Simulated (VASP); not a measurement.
# B2Ru (P6/mmm) in VASP: relaxation of cell and atoms with slater exchange, pbesol correlation

Aim: the relaxation of cell and atoms of B2Ru with slater exchange, pbesol correlation.

All numbers are computed with VASP 6.6.1; they aren't measurements. Logs are shortened: lines on timing, memory, paths and dates and some standing lists are left out, and cuts for length are marked.

### Step 1. The cell of the first run

The structure is hexagonal, space group P6/mmm (No. 191). The conventional cell has a = 3.250 Å, b = 3.250 Å, c = 3.575 Å, α = 90.00°, β = 90.00°, γ = 120.00°. Within 3.4 Å of Ru (site symmetry 6/mmm) lie 12 B at 2.59 Å and 6 Ru at 3.25 Å. Within 2.6 Å of B (site symmetry -6m2) lie 3 B at 1.88 Å and 6 Ru at 2.59 Å.

### Step 2. Relaxation of cell and atoms, slater exchange, pbesol correlation

The input, INCAR:

```
SYSTEM = B2Ru
PREC     = Accurate       ! precision mode
ENCUT    = 500            ! plane-wave cutoff, eV
EDIFF    = 1E-7           ! SCF threshold, eV
ISMEAR   = 0              ! smearing method
SIGMA    = 0.1            ! smearing width, eV
LREAL    = .False.        ! projectors in reciprocal space
LASPH    = .True.         ! aspherical terms in the spheres
NELM     = 120            ! most SCF steps
ALGO     = Normal         ! electronic algorithm
ISIF     = 3              ! what is computed and relaxed
LWAVE    = .False.        ! write WAVECAR
LCHARG   = .False.        ! write CHGCAR
GGA      = LIBXC          ! functional
LIBXC1   = LDA_X        
LIBXC2   = GGA_C_PBE_SOL
IBRION   = 2              ! ionic algorithm
NSW      = 80             ! ionic steps
EDIFFG   = -0.01          ! ionic threshold
GGA_COMPAT= .False.      
NELMIN   = 4
```

The input, KPOINTS:

```
Automatic mesh
0
Gamma
  9 9 7
  0 0 0
```

The input, POSCAR:

```
B2Ru
1.0
    3.2500000000      0.0000000000      0.0000000000
   -1.6250000000      2.8145825623      0.0000000000
    0.0000000000      0.0000000000      3.5750000000
Ru B
1 2
Direct
    0.0000000000      0.0000000000      0.0000000000
    0.3333333333      0.6666666667      0.5000000000
    0.6666666667      0.3333333333      0.5000000000
```

Potentials or basis: VASP PAW PBE potentials, release 64 (Ru_pv, B).

Started as:

```
$ cat potpaw_PBE.64/Ru_pv/POTCAR potpaw_PBE.64/B/POTCAR > POTCAR
$ mpirun -np 1 vasp_std > vasp.out
```

OUTCAR:

```text
SYSTEM = B2Ru
   PREC = Accurate
   ENCUT = 500
   EDIFF = 1E-7
   ISMEAR = 0
   LREAL = .False.
   LASPH = .True.
   NELM = 120
   ISIF = 3
   GGA = LIBXC
   IBRION = 2
   NSW = 80
   EDIFFG = -0.01
   NELMIN = 4

 ion  position               nearest neighbor table
   1  0.000  0.000  0.000-   2 2.59   3 2.59   2 2.59   3 2.59   3 2.59   3 2.59   2 2.59   2 2.59
                             3 2.59   3 2.59   2 2.59   2 2.59
   2  0.333  0.667  0.500-   3 1.88   3 1.88   3 1.88   1 2.59   1 2.59   1 2.59   1 2.59   1 2.59
                             1 2.59
   3  0.667  0.333  0.500-   2 1.88   2 1.88   2 1.88   1 2.59   1 2.59   1 2.59   1 2.59   1 2.59
                             1 2.59

  LATTYP: Found a hexagonal cell.
 ALAT       =     3.2500000000
 C/A-ratio  =     1.1000000000

  Lattice vectors:

 A1 = (   3.2500000000,   0.0000000000,   0.0000000000)
 A2 = (  -1.6250000000,   2.8145825623,   0.0000000000)
 A3 = (   0.0000000000,   0.0000000000,   3.5750000000)

Analysis of symmetry for initial positions (statically):
=====================================================================
 Subroutine PRICEL returns:
 Original cell was already a primitive cell.

 Routine SETGRP: Setting up the symmetry group for a
 hexagonal supercell.

 Subroutine GETGRP returns: Found 24 space group operations
 (whereof 24 operations were pure point group operations)
 out of a pool of 24 trial point group operations.

The static configuration has the point symmetry D_6h.

Analysis of symmetry for dynamics (positions and initial velocities):
=====================================================================
 Subroutine PRICEL returns:
 Original cell was already a primitive cell.

 Routine SETGRP: Setting up the symmetry group for a
 hexagonal supercell.

 Subroutine GETGRP returns: Found 24 space group operations
 (whereof 24 operations were pure point group operations)
 out of a pool of 24 trial point group operations.

The dynamic configuration has the point symmetry D_6h.

 Subroutine INISYM returns: Found 24 space group operations
 (whereof 24 operations are pure point group operations),
 and found     1 'primitive' translations

----------------------------------------------------------------------------------------

                                     Primitive cell

  volume of cell :      32.7019

  direct lattice vectors                    reciprocal lattice vectors
     3.250000000  0.000000000  0.000000000     0.307692308  0.177646237  0.000000000
    -1.625000000  2.814582562  0.000000000     0.000000000  0.355292473  0.000000000
     0.000000000  0.000000000  3.575000000     0.000000000  0.000000000  0.279720280

  length of vectors
     3.250000000  3.250000000  3.575000000     0.355292473  0.355292473  0.279720280

  position of ions in fractional coordinates (direct lattice)
     0.000000000  0.000000000  0.000000000
     0.333333333  0.666666667  0.500000000
     0.666666667  0.333333333  0.500000000

  ion indices of the primitive-cell ions
   primitive index   ion index
                 1           1
                 2           2
                 3           3

----------------------------------------------------------------------------------------

 KPOINTS: Automatic mesh

Automatic generation of k-mesh.
 Grid dimensions read from file:
 generate k-points for:    9    9    7

 Generating k-lattice:

  Cartesian coordinates                     Fractional coordinates (reciprocal lattice)
     0.034188034  0.019738471  0.000000000     0.111111111 -0.000000000  0.000000000
     0.000000000  0.039476941  0.000000000     0.000000000  0.111111111  0.000000000
     0.000000000  0.000000000  0.039960040     0.000000000  0.000000000  0.142857143

  Length of vectors
     0.039476941  0.039476941  0.039960040

  Shift w.r.t. Gamma in fractional coordinates (k-lattice)
     0.000000000  0.000000000  0.000000000

 Subroutine IBZKPT returns following result:
 ===========================================

 Found     48 irreducible k-points:

 Following reciprocal coordinates:
            Coordinates               Weight
  0.000000  0.000000  0.000000      1.000000
  0.111111  0.000000  0.000000      6.000000
  0.222222  0.000000  0.000000      6.000000
  0.333333  0.000000  0.000000      6.000000
  0.444444  0.000000  0.000000      6.000000
  0.111111  0.111111  0.000000      6.000000
[... 16 lines left out ...]
  0.333333  0.222222  0.142857     24.000000
  0.333333  0.333333  0.142857      4.000000
 [... further k-points ...]
   k-points           NKPTS =     48   k-points in BZ     NKDIM =     48   number of bands    NBANDS=     14
   number of dos      NEDOS =    301   number of ions     NIONS =      3
   total plane-waves  NPLWV =  16128
   dimension x,y,z NGX =    24 NGY =   24 NGZ =   28
   dimension x,y,z NGXF=    48 NGYF=   48 NGZF=   56
   ions per type =               1   2
   NGX,Y,Z   is equivalent  to a cutoff of  12.28, 12.28, 13.02 a.u.
   NGXF,Y,Z  is equivalent  to a cutoff of  24.55, 24.55, 26.04 a.u.
 SYSTEM =  B2Ru
   PREC   = accura    normal or accurate (medium, high low for compatibility)
   ISTART =      0    job   : 0-new  1-cont  2-samecut
   ICHARG =      2    charge: 1-file 2-atom 10-const
   ISPIN  =      1    spin polarized calculation?
   LNONCOLLINEAR =      F non collinear calculations
   LSORBIT =      F    spin-orbit coupling
   LASPH  =      T    aspherical Exc in radial PAW
   ENCUT  =  500.0 eV  36.75 Ry    6.06 a.u.   5.93  5.93  6.52*2*pi/ulx,y,z
   NELM   =    120;   NELMIN=  4; NELMDL= -5     # of ELM steps
   EDIFF  = 0.1E-06   stopping-criterion for ELM
   LREAL  =      F    real-space projection
   EDIFFG = -.1E-01   stopping-criterion for IOM
   NSW    =     80    number of steps for IOM
   IBRION =      2    ionic relax: 0-MD 1-quasi-New 2-CG
   NFREE  =      1    steps in history (QN), initial steepest desc. (CG)
   ISIF   =      3    stress and relaxation
   ISYM   =      2    0-nonsym 1-usesym 2-fastsym
   POTIM  = 0.5000    time-step for ionic-motion
   TEBEG  =    0.0;   TEEND  =   0.0 temperature during run
   PSTRESS=    0.0 pullay stress
   NELECT =      20.0000    total number of electrons
   NUPDOWN=      -1.0000    fix difference up-down
   EMIN   =  10.00;   EMAX   =-10.00  energy-range for DOS
   EFERMI =   0.00;   METHOD = LEGACY
   ISMEAR =     0;   SIGMA  =   0.10  broadening in eV -4-tet -1-fermi 0-gaus
   EFERMI_NEDOS =   21; number of points for ismear=-14 and -15
   IALGO  =     38    algorithm
   IMIX   =      4    mixing-type and parameters
     AMIX     =   0.40;   BMIX     =  1.00
     AMIX_MAG =   1.60;   BMIX_MAG =  1.00
  volume/ion in A,a.u.               =      10.90        73.56
  Fermi-wavevector in a.u.,A,eV,Ry     =   1.389612  2.625987 26.273160  1.931023
  Thomas-Fermi vector in A             =   2.513626
   LORBIT       =      0    0 simple, 1 ext, 2 COOP (PROOUT), +10 PAW based schemes
   GGA     = LIBXC    functional components
   LHFCALC =     F    Hartree Fock is set to
   AEXX    =    0.0000 exact exchange contribution
   IVDW    =     0    specifies the selected vdW correction
   LEPSILON=     F    determine dielectric tensor
   LRPA    =     F    only Hartree local field effects (RPA)
 conjugate gradient relaxation of ions
 non-spin polarized calculation
 Gauss-broadening in eV      SIGMA  =   0.10
  energy-cutoff  :      500.00
  volume of cell :       32.70
 maximum number of plane-waves:       846
 NGX is ok and might be reduce to    24
   NGX = 11   NGY = 11   NGZ = 13

--------------------------------------- Ionic step        1  -------------------------------------------

 number of electron      19.9999998 magnetization

 Free energy of the ion-electron system (eV)
  ---------------------------------------------------
  ext. energy  EPLUGINS =         0.00000000
  ---------------------------------------------------
  free energy    TOTEN  =       -26.36874459 eV

  energy without entropy =      -26.35573336  energy(sigma->0) =      -26.36223898

 E-fermi :   7.8430     XC(G=0): -12.5634

 val. band max:        7.8080798997   @ k =   0.3333   0.2222   0.2857
 cond. band min:       7.8516974346   @ k =   0.1111   0.1111   0.4286
 fundamental gap:      0.0436175349
 Fermi energy:         7.8430212452

 k-point     1 :       0.0000    0.0000    0.0000
  band No.  band energies     occupation
      1     -34.8919      2.00000
      2     -34.7189      2.00000
      3     -34.7189      2.00000
      4      -4.7328      2.00000
      5       4.2024      2.00000
      6       4.4881      2.00000
      7       4.4881      2.00000
      8       5.0648      2.00000
      9       6.7446      2.00000
     10       6.7446      2.00000
     11       9.2466      0.00000
     12       9.2466      0.00000
     13      12.5069      0.00000
     14      12.5069      0.00000
[... 375 lines left out ...]
 k-point    24 :       0.3333    0.3333    0.1429
  band No.  band energies     occupation
      1     -34.8793      2.00000
      2     -34.7992      2.00000
      3     -34.7992      2.00000
      4      -0.1848      2.00000
      5      -0.1848      2.00000
      6       1.0956      2.00000
      7       4.3245      2.00000
      8       4.3245      2.00000
      9       7.1609      2.00000
     10       7.1609      2.00000
     11       7.5497      1.99997
     12      11.9553      0.00000
     13      11.9553      0.00000
     14      14.9408      0.00000

 [... further k-points ...]

------------------------ aborting loop because EDIFF is reached ----------------------------------------

  FORCE on cell =-STRESS in cart. coord.  units (eV):
  Direction    XX          YY          ZZ          XY          YZ          ZX
  --------------------------------------------------------------------------------------
  -------------------------------------------------------------------------------------
  Total      -11.8134523    -11.8134523    -11.8483066      0.0000000     -0.0000000      0.0000000
  in kB     -578.7806672   -578.7806672   -580.4882924      0.0000000     -0.0000000      0.0000000
  external PRESSURE =    -579.3498756 kB  Pullay stress =       0.0000000 kB
[... 281 lines left out ...]
  energy  without entropy=      -28.4287691282  energy(sigma->0) =      -28.43348643

--------------------------------------- Ionic step        9  -------------------------------------------

 number of electron      19.9999998 magnetization

 Free energy of the ion-electron system (eV)
  ---------------------------------------------------
  ext. energy  EPLUGINS =         0.00000000
  ---------------------------------------------------
  free energy    TOTEN  =       -28.43882626 eV

  energy without entropy =      -28.42945409  energy(sigma->0) =      -28.43414018

 E-fermi :  12.3092     XC(G=0): -14.1265

 val. band max:       12.2336814740   @ k =   0.2222   0.2222   0.2857
 cond. band min:      12.3209167308   @ k =   0.1111   0.1111   0.4286
 fundamental gap:      0.0872352568
 Fermi energy:        12.3091555576

 k-point     1 :       0.0000    0.0000    0.0000
  band No.  band energies     occupation
      1     -31.0083      2.00000
      2     -30.7709      2.00000
      3     -30.7709      2.00000
      4      -2.9777      2.00000
      5       6.6697      2.00000
      6       6.9924      2.00000
      7       6.9924      2.00000
      8       8.7564      2.00000
      9      10.7405      2.00000
     10      10.7405      2.00000
     11      14.3450      0.00000
     12      14.3450      0.00000
     13      17.0208      0.00000
     14      17.0208      0.00000
[... 375 lines left out ...]
 k-point    24 :       0.3333    0.3333    0.1429
  band No.  band energies     occupation
      1     -31.0094      2.00000
      2     -31.0094      2.00000
      3     -30.9751      2.00000
      4       2.3800      2.00000
      5       2.3800      2.00000
      6       3.1945      2.00000
      7       7.0934      2.00000
      8       7.0934      2.00000
      9      11.3660      2.00000
     10      11.3660      2.00000
     11      11.5775      2.00000
     12      17.8372      0.00000
     13      17.8372      0.00000
     14      21.8052      0.00000

 [... further k-points ...]

------------------------ aborting loop because EDIFF is reached ----------------------------------------

  FORCE on cell =-STRESS in cart. coord.  units (eV):
  Direction    XX          YY          ZZ          XY          YZ          ZX
  --------------------------------------------------------------------------------------
  -------------------------------------------------------------------------------------
  Total        0.0009379      0.0009379     -0.0071566      0.0000000      0.0000000      0.0000000
  in kB        0.0626231      0.0626231     -0.4778472      0.0000000      0.0000000      0.0000000
  external PRESSURE =      -0.1175336 kB  Pullay stress =       0.0000000 kB
[... 18 lines left out ...]
  FREE ENERGIE OF THE ION-ELECTRON SYSTEM (eV)
  ---------------------------------------------------
  free  energy   TOTEN  =       -28.4388262590 eV

  energy  without entropy=      -28.4294540918  energy(sigma->0) =      -28.43414018

 reached required accuracy - stopping structural energy minimisation
```

Run time: 50 s. Hardware: 1 thread of Intel Xeon 6975P-C (Granite Rapids), shared host; peak memory 0.16 GiB.

What came out:

- Free energy: -28.4388 eV
- Relaxed volume: 8.00 Å³/atom
- Relaxed cell: a = 2.968 Å, b = 2.968 Å, c = 3.145 Å, α = 90.00°, β = 90.00°, γ = 120.00°
- Space group after relaxing (to 0.1 Å): P6/mmm (No. 191)
- Energy gained by relaxing: 690.0 meV/atom
- Ionic steps: 9
- Pressure after relaxing: 0.0 GPa
- Band gap on the k mesh: zero (bands 10 and 11 overlap by 3.20 eV)

Step by step:
| step | energy change (eV) | largest force (eV/Å) | pressure (GPa) | volume (Å³) |
| --- | --- | --- | --- | --- |
| 1 | 0.0000 | 0.0000 | -57.93 | 32.70 |
| 2 | 1.4900 | 0.0000 | 224.12 | 17.37 |
| 3 | -2.0348 | 0.0000 | -7.75 | 24.58 |
| 4 | -2.0470 | 0.0000 | -2.63 | 24.20 |
| 5 | -2.0485 | 0.0000 | 0.07 | 24.02 |
| 6 | -2.0683 | 0.0000 | 0.76 | 23.95 |
| 7 | -2.0698 | 0.0000 | 1.14 | 23.92 |
| 8 | -2.0695 | 0.0000 | -1.72 | 24.11 |
| 9 | -2.0701 | 0.0000 | -0.01 | 24.00 |

Final structure:
```
CELL_PARAMETERS angstrom
2.96835 0.00000 0.00000
-1.48418 2.57067 0.00000
0.00000 0.00000 3.14459
ATOMIC_POSITIONS crystal
Ru 0.00000 0.00000 0.00000
B 0.33333 0.66667 0.50000
B 0.66667 0.33333 0.50000
```

Caveat: the volume moved by over 15 % at a fixed basis, so the end points are rough; the PAW data sets were made with another functional, which shifts forces and pressure a little.

The gap in the log of VASP goes by the Fermi energy; the results here count the filled bands.